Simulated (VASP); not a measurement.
These are HSE06 screened hybrid, VASP's PBE PAW potentials (set 64) (plane waves; VASP) values and carry that method's errors.

VASP ran on this input.

KPOINTS:
```
Automatic mesh
0
Gamma
1 1 1
0 0 0
```

### INCAR
```
SYSTEM = C35Si37
PREC = Normal; ENCUT = 400; LREAL = Auto
LASPH = .True.; ISYM = 0; NELECT = 286.0
EDIFF = 1E-5; NELM = 50; NELMIN = 4
ALGO = Normal
ISMEAR = 0; SIGMA = 0.05
GGA = PE; LHFCALC = .True.; AEXX = 0.25
HFSCREEN = 0.2; PRECFOCK = Fast
ISIF = 0
LWAVE = .False.; LCHARG = .False.
```

File POSCAR:
```
C35Si37
1
    4.6409808259    -8.0384148410     0.0000000000
    4.6409808259     8.0384148410     0.0000000000
    0.0000000000     0.0000000000    10.1276834097
Si C
37 35
Direct
  0.9998400043   0.9993361811   0.9998661917
  0.9983952787   0.0007284421   0.4988717011
  0.2217470170   0.1105844159   0.7537141165
  0.1063031173   0.2196297926   0.2463225970
  0.9998217221   0.3328679633   0.9996130943
  0.9988775581   0.3317333366   0.4994643492
  0.2215743704   0.4436025547   0.7532944787
  0.1109655257   0.5553493158   0.2498727949
  0.9999965143   0.6662938769   0.0004686864
  0.0010496827   0.6665151489   0.4993244468
  0.2216540316   0.7772210669   0.7510655883
  0.1111405285   0.8881565290   0.2498965198
  0.3330291168   0.9994206382   0.0005097395
  0.3324662866   0.9982524435   0.4992610668
  0.5553315122   0.1102875527   0.7534681295
  0.4431341603   0.2191957517   0.2492243872
  0.3304004929   0.3314462423   0.0057478402
  0.2995970282   0.3181058964   0.4865951422
  0.5551823210   0.4433586437   0.7819048014
  0.4424731567   0.5565575170   0.2489183444
  0.5551863036   0.4416689462   0.5664144036
  0.3329259904   0.6664425523   0.0003965552
  0.3314660042   0.6671814739   0.4993067061
  0.5551265714   0.7770043810   0.7535159613
  0.4438693252   0.8884199697   0.2497838691
  0.6663349956   0.9993722712   0.9996759211
  0.6677914976   0.0003426509   0.4991874708
  0.8884130708   0.1102877668   0.7521884118
  0.7799318045   0.2194592574   0.2462815320
  0.6678680816   0.3312312906   0.0057592717
  0.6834879841   0.3168786894   0.4868917891
  0.8884395037   0.4433618804   0.7532379263
  0.7803546409   0.5559919879   0.2490734523
  0.6676028504   0.6685849372   0.0057101111
  0.6816261791   0.6993115863   0.4864381144
  0.8882409175   0.7769233950   0.7537537359
  0.7797694983   0.8929141846   0.2464110848
  0.9994615622   0.9992706239   0.8129795417
  0.9997784660   0.9992921078   0.3128413747
  0.2194559145   0.1075836674   0.5633117226
  0.1075641576   0.2200243531   0.0615036975
  0.9995785254   0.3324820524   0.8128494563
  0.9998416070   0.3326618031   0.3129623904
  0.2183341012   0.4450528500   0.5630717907
  0.1107339671   0.5548937586   0.0614182349
  0.9993078114   0.6657896218   0.8125603783
  0.9999698217   0.6662566436   0.3132104300
  0.2216088410   0.7777659207   0.5619871297
  0.1107944251   0.8884521769   0.0614645079
  0.3330008893   0.9995940386   0.8125740866
  0.3330639043   0.9994769524   0.3131914427
  0.5544730888   0.1060307677   0.5631665627
  0.4439882342   0.2212562745   0.0624537459
  0.3277072158   0.3302174506   0.8207530318
  0.3291868092   0.3310252734   0.3059724582
  0.4437266601   0.5554223673   0.0623565333
  0.3328527177   0.6659556691   0.8124758191
  0.3329161700   0.6665219855   0.3132003264
  0.5537924378   0.7794532306   0.5631688628
  0.4443815942   0.8886013569   0.0613450822
  0.6662940791   0.9991410397   0.8128926351
  0.6664415213   0.9991668490   0.3128726719
  0.8884166311   0.1104356550   0.5623446856
  0.7793383613   0.2199351059   0.0613636972
  0.6688726750   0.3299036533   0.8208518601
  0.6687492926   0.3304229312   0.3055937984
  0.8932655057   0.4445314335   0.5630415228
  0.7781364583   0.5552860503   0.0623992342
  0.6686470327   0.6710086404   0.8207194436
  0.6680620623   0.6694687310   0.3062152512
  0.8909133346   0.7788114562   0.5633637152
  0.7791284799   0.8914459786   0.0616315455
```

POTCAR, in this order: Si C (PBE.64 set). Program: vasp_gam. Read from the step before: WAVECAR.

What VASP printed:

### OUTCAR
```
 ion  position               nearest neighbor table
   1  1.000  0.999  1.000-  41 1.88  72 1.88  49 1.89  38 1.89  37 3.06   4 3.06   3 3.07  36 3.07
                            17 3.08  34 3.08  28 3.08   9 3.09  13 3.09  26 3.10   5 3.10  12 3.10
   2  0.998  0.001  0.499-  63 1.88  39 1.88  40 1.89  71 1.90  35 2.87  18 2.88  27 3.07   6 3.07
                            37 3.10   4 3.10  12 3.10  14 3.11  28 3.11  10 3.11   3 3.14  36 3.15
   3  0.222  0.111  0.754-  50 1.88  38 1.88  54 1.89  40 1.93   1 3.07  13 3.07   7 3.09  28 3.09
                            11 3.09  36 3.10  15 3.10  19 3.11  17 3.11  14 3.14   2 3.14
   4  0.106  0.220  0.246-  41 1.87  43 1.89  55 1.89  39 1.90  18 2.89  29 3.03  17 3.03  37 3.03
                             5 3.06   1 3.06   8 3.09  12 3.10   2 3.10   6 3.11  20 3.12  16 3.13
   5  1.000  0.333  1.000-  64 1.88  41 1.88  45 1.89  42 1.89   4 3.06  29 3.06   7 3.07  32 3.07
                            30 3.07  17 3.08  28 3.08   9 3.09  22 3.09  26 3.10   1 3.10   8 3.10
   6  0.999  0.332  0.499-  67 1.87  44 1.88  43 1.89  63 1.89  18 2.86  31 2.86   2 3.07  27 3.07
                            10 3.10  23 3.10   8 3.10  29 3.11   4 3.11  28 3.12  32 3.13   7 3.13
   7  0.222  0.444  0.753-  42 1.88  57 1.89  54 1.89  44 1.93   5 3.07  22 3.08  32 3.09   3 3.09
                            28 3.09  24 3.10  11 3.10  19 3.11  17 3.11   6 3.13  23 3.14
   8  0.111  0.555  0.250-  47 1.90  58 1.90  43 1.90  45 1.91  20 3.07  33 3.07  23 3.09  12 3.09
                            10 3.09  25 3.09   9 3.09  22 3.09   4 3.09  29 3.10   6 3.10   5 3.10
   9  1.000  0.666  0.000-  45 1.89  49 1.89  68 1.89  46 1.90  36 3.07  33 3.08  32 3.08  22 3.09
                            11 3.09  13 3.09   1 3.09  12 3.09   8 3.09   5 3.09  34 3.10  30 3.10
  10  0.001  0.667  0.499-  48 1.88  47 1.88  67 1.90  71 1.90  23 3.06  14 3.08   8 3.09  12 3.09
                            33 3.09   6 3.10  11 3.11  31 3.11   2 3.11  35 3.13  32 3.14  36 3.14
  11  0.222  0.777  0.751-  46 1.89  50 1.89  57 1.89  48 1.91   9 3.09  22 3.09  36 3.09  13 3.09
                             3 3.09  15 3.09  32 3.10   7 3.10  24 3.10  23 3.10  10 3.11  14 3.11
  12  0.111  0.888  0.250-  47 1.90  51 1.90  39 1.90  49 1.91  33 3.08  16 3.08  25 3.09   8 3.09
                            14 3.09  10 3.09  13 3.09   9 3.09  37 3.10   4 3.10   1 3.10   2 3.10
...
```

File OSZICAR:
```
       N       E                     dE             d eps       ncg     rms          rms(c)
DAV:   1    -0.628753426829E+03   -0.62875E+03   -0.11241E+01   360   0.787E+00    0.162E+01
DAV:   2    -0.628881215309E+03   -0.12779E+00   -0.37719E-01   396   0.166E+00    0.111E+01
DAV:   3    -0.628846661830E+03    0.34553E-01   -0.21449E-01   414   0.108E+00    0.700E+00
DAV:   4    -0.628845101938E+03    0.15599E-02   -0.53518E-02   396   0.455E-01    0.412E+00
DAV:   5    -0.628840630474E+03    0.44715E-02   -0.86747E-03   396   0.233E-01    0.238E+00
DAV:   6    -0.628839887914E+03    0.74256E-03   -0.61350E-03   387   0.167E-01    0.135E+00
DAV:   7    -0.628839652876E+03    0.23504E-03   -0.90110E-04   387   0.718E-02    0.785E-01
DAV:   8    -0.628839586501E+03    0.66375E-04   -0.51927E-04   405   0.466E-02    0.450E-01
DAV:   9    -0.628839574720E+03    0.11780E-04   -0.30437E-04   405   0.365E-02    0.259E-01
DAV:  10    -0.628839558982E+03    0.15738E-04   -0.18261E-04   387   0.328E-02    0.148E-01
DAV:  11    -0.628839556316E+03    0.26662E-05   -0.85093E-05   387   0.212E-02
   1 F= -.62883956E+03 E0= -.62883956E+03  d E =-.315915E-06
```

OUTCAR:
```
------------------------ aborting loop because EDIFF is reached ----------------------------------------
  volume of cell :      755.65
      direct lattice vectors                 reciprocal lattice vectors
     4.640980826 -8.038414841  0.000000000     0.107735847 -0.062201318  0.000000000
     4.640980826  8.038414841  0.000000000     0.107735847  0.062201318  0.000000000
     0.000000000  0.000000000 10.127683410     0.000000000  0.000000000  0.098739263
  FREE ENERGIE OF THE ION-ELECTRON SYSTEM (eV)
  ---------------------------------------------------
  free  energy   TOTEN  =      -628.8395563157 eV

  energy  without entropy=     -628.8395559998  energy(sigma->0) =     -628.83955616

  exchange ACFDT corr.  =         0.00000000  see jH, gK, PRB 81, 115126
```
(Selected blocks of OUTCAR.)

The cell is charged, with a uniform compensating background. The supercell is sampled at Γ alone, which is coarse: total energies, pressure and levels can be off, energies of defects by several tenths of an eV.

The cell is a supercell with a defect, built from SiC (4h): Si_C, charge +2. The cell's shape comes from a PBE relaxation. The run is not spin-polarised, so no state with unpaired spins was tried.
